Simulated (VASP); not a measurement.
Calculation: PBE GGA, VASP's PBE PAW potentials (set 64) (plane waves; VASP 6.6.1).

The input files of a VASP run:

INCAR:
```
ISMEAR=0   # Gaussian
SYSTEM=C2Si14
ALGO=Normal   # blocked Davidson
SIGMA=0.05
GGA=PE   # PBE
LREAL=Auto   # projection in real space or not
EDIFF=1E-6   # SCF stop (eV)
LWAVE=T
LCHARG=F
NELM=100   # most electronic steps
LASPH=T
ENCUT=500
PREC=Accurate
```

KPOINTS:
```
Automatic mesh
0
Gamma
4 4 4
0 0 0
```

### POSCAR
```
C2Si14
1
    0.0000000000     5.1923932333     5.1923932333
    5.1923932333     0.0000000000     5.1923932333
    5.1923932333     5.1923932333     0.0000000000
Si C
14 2
Direct
  0.9620206910   0.0126597697   0.0126597697
  0.1250000000   0.1250000000   0.1250000000
  0.0126597697   0.9620206910   0.5126597697
  0.1250000000   0.1250000000   0.6250000000
  0.0126597697   0.5126597697   0.9620206910
  0.1250000000   0.6250000000   0.1250000000
  0.0126597697   0.5126597697   0.5126597697
  0.5126597697   0.0126597697   0.0126597697
  0.5126597697   0.0126597697   0.4620206910
  0.6250000000   0.1250000000   0.6250000000
  0.5126597697   0.4620206910   0.0126597697
  0.6250000000   0.6250000000   0.1250000000
  0.4620206910   0.5126597697   0.5126597697
  0.6250000000   0.6250000000   0.6250000000
  0.1250000000   0.6250000000   0.6250000000
  0.6250000000   0.1250000000   0.1250000000
```

POTCAR, in this order: Si C (PBE.64 set). Program: vasp_std.

The resulting files:

**OUTCAR**
```
 ion  position               nearest neighbor table
   1  0.962  0.013  0.013-  16 2.02   2 2.33   6 2.33   4 2.33
   2  0.125  0.125  0.125-   1 2.33   3 2.33   5 2.33   8 2.33
   3  0.013  0.962  0.513-  15 2.02   4 2.33  10 2.33   2 2.33
   4  0.125  0.125  0.625-   3 2.33   1 2.33   9 2.33   7 2.33
   5  0.013  0.513  0.962-  15 2.02   6 2.33  12 2.33   2 2.33
   6  0.125  0.625  0.125-   5 2.33   1 2.33  11 2.33   7 2.33
   7  0.013  0.513  0.513-  15 2.02   6 2.33  14 2.33   4 2.33
   8  0.513  0.013  0.013-  16 2.02  10 2.33  12 2.33   2 2.33
   9  0.513  0.013  0.462-  16 2.02  10 2.33  14 2.33   4 2.33
  10  0.625  0.125  0.625-   9 2.33   3 2.33  13 2.33   8 2.33
  11  0.513  0.462  0.013-  16 2.02  12 2.33  14 2.33   6 2.33
  12  0.625  0.625  0.125-  11 2.33   5 2.33  13 2.33   8 2.33
  13  0.462  0.513  0.513-  15 2.02  14 2.33  10 2.33  12 2.33
  14  0.625  0.625  0.625-  13 2.33  11 2.33   9 2.33   7 2.33
  15  0.125  0.625  0.625-   7 2.02   5 2.02   3 2.02  13 2.02
  16  0.625  0.125  0.125-   8 2.02   1 2.02   9 2.02  11 2.02
  LATTYP: Found a face centered cubic cell.
 ALAT       =    10.3847864666
 Subroutine PRICEL returns following result:
  LATTYP: Found a simple cubic cell.
 ALAT       =     5.1923932333
 Subroutine GETGRP returns: Found 24 space group operations
The static configuration has the point symmetry C_3v.
 The point group associated with its full space group is T_d .
...
```

**OSZICAR**
```
       N       E                     dE             d eps       ncg     rms          rms(c)
DAV:   1     0.176635225171E+03    0.17664E+03   -0.24889E+04   656   0.126E+03
DAV:   2    -0.766802654246E+02   -0.25332E+03   -0.24122E+03   819   0.190E+02
DAV:   3    -0.942663898723E+02   -0.17586E+02   -0.17241E+02   839   0.482E+01
DAV:   4    -0.948006730614E+02   -0.53428E+00   -0.53256E+00   816   0.966E+00
DAV:   5    -0.948162503903E+02   -0.15577E-01   -0.15570E-01   832   0.162E+00    0.156E+01
DAV:   6    -0.917310219310E+02    0.30852E+01   -0.92470E+00   863   0.113E+01    0.903E+00
DAV:   7    -0.914354559662E+02    0.29557E+00   -0.23250E+00   742   0.622E+00    0.408E+00
DAV:   8    -0.913657219726E+02    0.69734E-01   -0.53431E-01   904   0.293E+00    0.829E-01
DAV:   9    -0.913582325234E+02    0.74894E-02   -0.12646E-01   904   0.158E+00    0.276E-01
DAV:  10    -0.913612470056E+02   -0.30145E-02   -0.20160E-02   792   0.521E-01    0.220E-01
DAV:  11    -0.913619030666E+02   -0.65606E-03   -0.42235E-03   920   0.264E-01    0.756E-02
DAV:  12    -0.913618129755E+02    0.90091E-04   -0.11030E-03   864   0.145E-01    0.273E-02
DAV:  13    -0.913618456916E+02   -0.32716E-04   -0.33751E-04   840   0.653E-02    0.211E-02
DAV:  14    -0.913618343270E+02    0.11365E-04   -0.67065E-05   888   0.302E-02    0.484E-03
DAV:  15    -0.913618358482E+02   -0.15212E-05   -0.12368E-05   800   0.139E-02    0.452E-03
DAV:  16    -0.913618359554E+02   -0.10722E-06   -0.93193E-07   448   0.397E-03
   1 F= -.91361836E+02 E0= -.91360956E+02  d E =-.175911E-02
```

### OUTCAR
```
------------------------ aborting loop because EDIFF is reached ----------------------------------------
  FORCE on cell =-STRESS in cart. coord.  units (eV):
  Direction    XX          YY          ZZ          XY          YZ          ZX
  --------------------------------------------------------------------------------------
  Total        0.2818690      0.2818690      0.2818690      0.0000000     -0.0000000      0.0000000
  in kB        1.6129658      1.6129658      1.6129658      0.0000000     -0.0000000      0.0000000
  external PRESSURE =       1.6129658 kB  Pullay stress =       0.0000000 kB
  volume of cell :      279.98
      direct lattice vectors                 reciprocal lattice vectors
     0.000000000  5.192393233  5.192393233    -0.096294710  0.096294710  0.096294710
     5.192393233  0.000000000  5.192393233     0.096294710 -0.096294710  0.096294710
     5.192393233  5.192393233  0.000000000     0.096294710  0.096294710 -0.096294710
 POSITION                                       TOTAL-FORCE (eV/Angst)
 -----------------------------------------------------------------------------------
      0.13147      5.06092      5.06092         0.006068     -0.006068     -0.006068
      1.29810      1.29810      1.29810        -0.000000     -0.000000     -0.000000
      7.65712      2.72767      5.06092        -0.006068      0.006068     -0.006068
      3.89429      3.89429      1.29810        -0.000000     -0.000000     -0.000000
      7.65712      5.06092      2.72767        -0.006068     -0.006068      0.006068
      3.89429      1.29810      3.89429        -0.000000     -0.000000     -0.000000
      5.32386      2.72767      2.72767         0.006068      0.006068      0.006068
      0.13147      2.72767      2.72767         0.006068      0.006068      0.006068
      2.46473      5.06092      2.72767        -0.006068     -0.006068      0.006068
      3.89429      6.49049      3.89429        -0.000000     -0.000000     -0.000000
      2.46473      2.72767      5.06092        -0.006068      0.006068     -0.006068
      3.89429      3.89429      6.49049        -0.000000     -0.000000     -0.000000
      5.32386      5.06092      5.06092         0.006068     -0.006068     -0.006068
      6.49049      6.49049      6.49049        -0.000000     -0.000000     -0.000000
      6.49049      3.89429      3.89429        -0.000000     -0.000000     -0.000000
      1.29810      3.89429      3.89429        -0.000000     -0.000000     -0.000000
 -----------------------------------------------------------------------------------
    total drift:                                0.000000      0.000000      0.000000
  FREE ENERGIE OF THE ION-ELECTRON SYSTEM (eV)
  ---------------------------------------------------
  free  energy   TOTEN  =       -91.3618359554 eV

  energy  without entropy=      -91.3600768433  energy(sigma->0) =      -91.36095640
```
(Selected blocks of OUTCAR.)
